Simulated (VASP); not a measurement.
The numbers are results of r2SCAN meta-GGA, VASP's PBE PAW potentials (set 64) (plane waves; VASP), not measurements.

Input for VASP

KPOINTS:
```
Regular mesh
0
G
  8 8 6
0 0 0
```

POSCAR:
```
NiSb
1.0
  1.9064245796  -3.3020244256   0.0000000000
  1.9064245796   3.3020244256   0.0000000000
  0.0000000000   0.0000000000   4.9441662191
Ni Sb
2 2
Cartesian
  0.0000000000   0.0000000000   2.4720831096
  0.0000000000   0.0000000000   0.0000000000
  1.9064245796   1.1006770099   1.2360415548
  1.9064245796  -1.1006770099   3.7081246643
```

INCAR:
```
ALGO=Normal
EDIFF=1E-7
EDIFFG=-0.01
ENCUT=480
IBRION=2
ISIF=3
ISMEAR=1
LASPH=T
LCHARG=F
LMAXMIX=4
LMIXTAU=T
LREAL=F
LWAVE=F
METAGGA=R2SCAN
NELM=100
NSW=40
PREC=Accurate
PSTRESS=150
SIGMA=0.1
SYSTEM=NiSb
```

POTCAR, in this order: Ni Sb (PBE.64 set). Program: vasp_std.

Unless said otherwise, spin-orbit coupling is left out, though it shifts the bands of the heavy elements here.

Q: Predict the energy per atom (σ→0) and band gap (on the k-mesh).

A: 
```yaml
energy per atom (σ→0): -19.023 eV/atom
band gap (on the k-mesh): none (metal, semimetal or under 0.01 eV)
```

### OSZICAR
```
...
DAV:  14    -0.760922007677E+02    0.80927E-04   -0.39454E-05  1759   0.864E-02    0.113E-02
DAV:  15    -0.760922577605E+02   -0.56993E-04   -0.21830E-05  2024   0.703E-02    0.739E-03
DAV:  16    -0.760922434568E+02    0.14304E-04   -0.27378E-06  1656   0.248E-02    0.200E-03
DAV:  17    -0.760922565467E+02   -0.13090E-04   -0.25650E-07  1075   0.760E-03    0.314E-03
DAV:  18    -0.760922492976E+02    0.72491E-05   -0.17466E-07   820   0.703E-03    0.357E-04
DAV:  19    -0.760922514490E+02   -0.21514E-05   -0.17353E-08   793   0.209E-03    0.267E-04
DAV:  20    -0.760922514693E+02   -0.20241E-07   -0.53176E-09   787   0.665E-04
   1 F= -.70264465E+02 E0= -.70264477E+02  d E =-.702645E+02
```

The compound is NiSb in the NiAs type structure. It was relaxed first under an external pressure of 15 GPa. With PSTRESS set, F and E0 in the last line of OSZICAR include the pressure-volume term (an enthalpy), while the energy per atom above leaves it out. The run is not spin-polarised, so no magnetic state was tried.
